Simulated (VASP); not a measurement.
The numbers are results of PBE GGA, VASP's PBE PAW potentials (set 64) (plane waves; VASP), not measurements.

VASP input:

### INCAR
```
SYSTEM = Si on Cu
PREC = Normal
ENCUT = 350
EDIFF = 1E-6
NELM = 100
ALGO = Normal
LREAL = Auto
LASPH = .TRUE.
ISMEAR = 1
SIGMA = 0.1
GGA = PE
LMAXMIX = 4
LWAVE = .FALSE.
LCHARG = .FALSE.
NELMIN = 4
LDIPOL = .TRUE.
IDIPOL = 3
DIPOL = 0.5 0.5 0.5
SYMPREC = 1E-4
LVHAR = .TRUE.
LORBIT = 11
```

### POSCAR
```
Si on Cu
1
    6.6515890000     0.0000000000     0.0000000000
   -3.3257950000     5.7604450000     0.0000000000
    0.0000000000     0.0000000000    30.5077790000
Cu Si
28 18
Direct
  0.0003269274   0.0004887989   0.2439033143
  0.1908302862   0.2380689737   0.3139083414
  0.2375433163   0.0494000914   0.3850232967
  0.9984483901   0.0013798029   0.4571168662
  0.1422848653   0.4275476449   0.2433957662
  0.3331867263   0.6648294827   0.3126101483
  0.3861207151   0.4763011391   0.3828808801
  0.1421858052   0.4258270577   0.4489454689
  0.2863327088   0.8570519755   0.2437166128
  0.4746402874   0.0940493585   0.3137695611
  0.5220428672   0.9007716267   0.3822287457
  0.2868274651   0.8549341379   0.4530377196
  0.4284412112   0.2858389470   0.2443072330
  0.6210308930   0.5248074793   0.3129626940
  0.6636040675   0.3320292436   0.3825961354
  0.4286616913   0.2863027157   0.4598062157
  0.5717429273   0.7138350294   0.2433374057
  0.7612399049   0.9529256032   0.3124023505
  0.8114041468   0.7678791738   0.3819381337
  0.5741826596   0.7135141835   0.4539760761
  0.7130636332   0.1427478701   0.2435912099
  0.9044805699   0.3807225796   0.3125728215
  0.9481650055   0.1880680536   0.3822232159
  0.7102021294   0.1421196382   0.4515346984
  0.8580955175   0.5723234255   0.2433067057
  0.0484995114   0.8103066628   0.3131125409
  0.0969069651   0.6200228032   0.3816600799
  0.8587935449   0.5748138381   0.4486037737
  0.5016490281   0.3349214950   0.5504202252
  0.1692169754   0.3267164099   0.5212387709
  0.4988482425   0.6676573479   0.6523977963
  0.5001014491   0.3333792755   0.6283684565
  0.1670690062   0.3329939552   0.7526445118
  0.4995811900   0.6670441958   0.7312130991
  0.8316371829   0.0001103808   0.5486337862
  0.5019682737   0.0064481147   0.5206920139
  0.8358094248   0.3347645459   0.6523972575
  0.8331383993   0.9998429358   0.6271590111
  0.5000258687   0.0002894524   0.7529169422
  0.8336824754   0.3333387765   0.7313265481
  0.1665479708   0.6658242700   0.5462277199
  0.8287833299   0.6678276022   0.5211261628
  0.1656117068   0.9973568551   0.6522069193
  0.1670461080   0.6663582579   0.6255101530
  0.8331064121   0.6666278061   0.7524707159
  0.1668922174   0.9995909865   0.7310328991
```

KPOINTS:
```
Automatic mesh
0
Gamma
4 4 1
0 0 0
```

POTCAR, in this order: Cu Si (PBE.64 set). Program: vasp_std. Read from the step before: WAVECAR.

The resulting files:

**OSZICAR**
```
       N       E                     dE             d eps       ncg     rms          rms(c)
DAV:   1    -0.193860035857E+03   -0.19386E+03   -0.28260E-03  6848   0.360E-01    0.895E-02
DAV:   2    -0.194111672271E+03   -0.25164E+00   -0.15578E+00  7392   0.584E+00    0.203E+00
DAV:   3    -0.193859582160E+03    0.25209E+00   -0.10823E+00  7712   0.494E+00    0.845E-02
DAV:   4    -0.193859658789E+03   -0.76629E-04   -0.31256E-03  7008   0.963E-01    0.505E-02
DAV:   5    -0.193859580064E+03    0.78726E-04   -0.37550E-04  6952   0.398E-01    0.164E-02
DAV:   6    -0.193859577202E+03    0.28620E-05   -0.13701E-04  6160   0.629E-02    0.586E-03
DAV:   7    -0.193859578097E+03   -0.89485E-06   -0.17398E-05  5256   0.368E-02    0.292E-03
DAV:   8    -0.193859578150E+03   -0.53471E-07   -0.19724E-06  2856   0.837E-03
   1 F= -.19385958E+03 E0= -.19385438E+03  d E =-.155921E-01
```

### OUTCAR
```
------------------------ aborting loop because EDIFF is reached ----------------------------------------
  FORCE on cell =-STRESS in cart. coord.  units (eV):
  Direction    XX          YY          ZZ          XY          YZ          ZX
  --------------------------------------------------------------------------------------
  Total       10.5002167     10.4203962      0.8216498      0.1021882     -0.0324508     -0.0219506
  in kB       14.3918562     14.2824523      1.1261734      0.1400616     -0.0444778     -0.0300860
  external PRESSURE =       9.9334940 kB  Pullay stress =       0.0000000 kB
  volume of cell :     1168.94
      direct lattice vectors                 reciprocal lattice vectors
     6.651589000  0.000000000  0.000000000     0.150340016  0.086798863  0.000000000
    -3.325795000  5.760445000  0.000000000     0.000000000  0.173597699  0.000000000
     0.000000000  0.000000000 30.507779000     0.000000000  0.000000000  0.032778525
 POSITION                                       TOTAL-FORCE (eV/Angst)
 -----------------------------------------------------------------------------------
      0.00055      0.00282      7.44095         0.002618     -0.000179      0.002136
      0.47756      1.37138      9.57665        -0.001513     -0.005257      0.001046
      1.41575      0.28457     11.74621         0.001131      0.002628     -0.000310
      6.63668      0.00795     13.94562         0.005108     -0.004125     -0.014941
     -0.47552      2.46286      7.42546        -0.000680     -0.000030     -0.010702
      0.00513      3.82971      9.53704         0.004354      0.000181      0.004402
      0.98424      2.74371     11.68085         0.000388     -0.003169     -0.003482
     -0.47045      2.45295     13.69633         0.001869      0.008292     -0.011094
     -0.94581      4.93700      7.43525        -0.001608     -0.002181     -0.003095
      2.84432      0.54177      9.57241         0.004970      0.003230     -0.006175
      0.47663      5.18885     11.66095         0.002448     -0.000708      0.003842
     -0.93548      4.92480     13.82117         0.003540     -0.004541     -0.011849
      1.89917      1.64656      7.45327         0.000197      0.001591      0.000089
      2.38544      3.02312      9.54780        -0.002300      0.003273      0.001609
      3.30976      1.91264     11.67216        -0.004442      0.007076      0.004214
      1.89910      1.64923     14.02767         0.002323     -0.005951      0.002047
      1.42893      4.11201      7.42368        -0.001286     -0.002159     -0.003025
      1.89422      5.48928      9.53070        -0.003076     -0.002511     -0.005241
      2.84332      4.42333     11.65208        -0.000106      0.003279     -0.003441
      1.44623      4.11016     13.84980         0.000255      0.007110     -0.024579
      4.26826      0.82229      7.43143         0.000502      0.001177     -0.006216
      4.75003      2.19313      9.53590        -0.002074     -0.001494      0.017452
      5.68133      1.08336     11.66078         0.000154      0.000246      0.001160
      4.25131      0.81867     13.77532        -0.000598      0.000721     -0.022750
      3.80427      3.29684      7.42275         0.003166     -0.000441     -0.008300
     -2.37232      4.66773      9.55237         0.001861      0.000478      0.007372
     -1.41748      3.57161     11.64360         0.003466      0.001434     -0.001282
      3.80063      3.31118     13.68590        -0.000451     -0.005211     -0.012494
      2.22288      1.92930     16.79210        -0.000324      0.008087      0.004690
      0.03897      1.88203     15.90184        -0.000241     -0.011051      0.012180
      1.09764      3.84600     19.90321        -0.001779     -0.007906      0.000769
      2.21772      1.92041     19.17013        -0.000412      0.000811      0.021623
      0.00380      1.91819     22.96151        -0.001650     -0.004784      0.004875
      1.10456      3.84247     22.30769         0.008108      0.000197      0.001029
      5.53134      0.00064     16.73760        -0.002965      0.007287     -0.002592
      3.31744      0.03714     15.88516        -0.001312      0.008192      0.008811
      4.44610      1.92839     19.90319         0.008716      0.001512      0.001320
      2.21642      5.75954     19.13323        -0.004023      0.005772      0.011658
      3.32500      0.00167     22.96982         0.004545      0.009586      0.015236
      4.43670      1.92018     22.31115        -0.000080     -0.012821      0.000360
     -1.10659      3.83544     16.66419        -0.006018     -0.005768      0.003028
      3.29167      3.84698     15.89840        -0.012068     -0.003665      0.007131
     -2.21542      5.74522     19.89738         0.002212     -0.007087      0.003217
     -1.10505      3.83852     19.08293        -0.001762      0.003650      0.010265
      3.32441      3.84007     22.95621        -0.009533      0.001720     -0.000729
     -2.21434      5.75809     22.30219        -0.001628      0.003510      0.000737
 -----------------------------------------------------------------------------------
    total drift:                               -0.021987      0.017106     -0.037100
  FREE ENERGIE OF THE ION-ELECTRON SYSTEM (eV)
  ---------------------------------------------------
  free  energy   TOTEN  =      -193.8595781500 eV

  energy  without entropy=     -193.8439860299  energy(sigma->0) =     -193.85438078

 total charge

# of ion       s       p       d       tot
------------------------------------------
    1        0.460   0.311   9.180   9.950
    2        0.447   0.389   9.174  10.011
    3        0.443   0.375   9.175   9.994
    4        0.434   0.351   9.183   9.967
    5        0.463   0.307   9.179   9.949
    6        0.453   0.389   9.177  10.019
    7        0.452   0.385   9.176  10.013
    8        0.475   0.425   9.158  10.058
    9        0.461   0.309   9.179   9.949
   10        0.448   0.390   9.175  10.012
   11        0.453   0.387   9.180  10.020
   12        0.457   0.385   9.172  10.014
   13        0.461   0.311   9.179   9.951
   14        0.450   0.390   9.177  10.018
   15        0.452   0.392   9.170  10.014
   16        0.426   0.350   9.178   9.954
   17        0.459   0.310   9.181   9.949
   18        0.454   0.392   9.178  10.024
   19        0.455   0.387   9.179  10.021
   20        0.437   0.336   9.192   9.965
   21        0.461   0.309   9.180   9.950
   22        0.454   0.388   9.177  10.018
   23        0.454   0.394   9.171  10.019
   24        0.459   0.385   9.173  10.017
   25        0.462   0.307   9.179   9.949
   26        0.451   0.388   9.176  10.016
   27        0.454   0.406   9.161  10.022
   28        0.476   0.428   9.157  10.060
   29        0.765   0.905   0.000   1.670
   30        0.749   0.902   0.000   1.650
   31        0.765   0.905   0.000   1.670
   32        0.763   0.931   0.000   1.693
   33        0.792   0.885   0.000   1.678
   34        0.754   0.934   0.000   1.688
   35        0.766   0.893   0.000   1.659
   36        0.746   0.905   0.000   1.651
   37        0.765   0.902   0.000   1.668
   38        0.763   0.928   0.000   1.691
...
```
(Selected blocks of OUTCAR.)

The cell is a stack of two materials on one in-plane lattice.
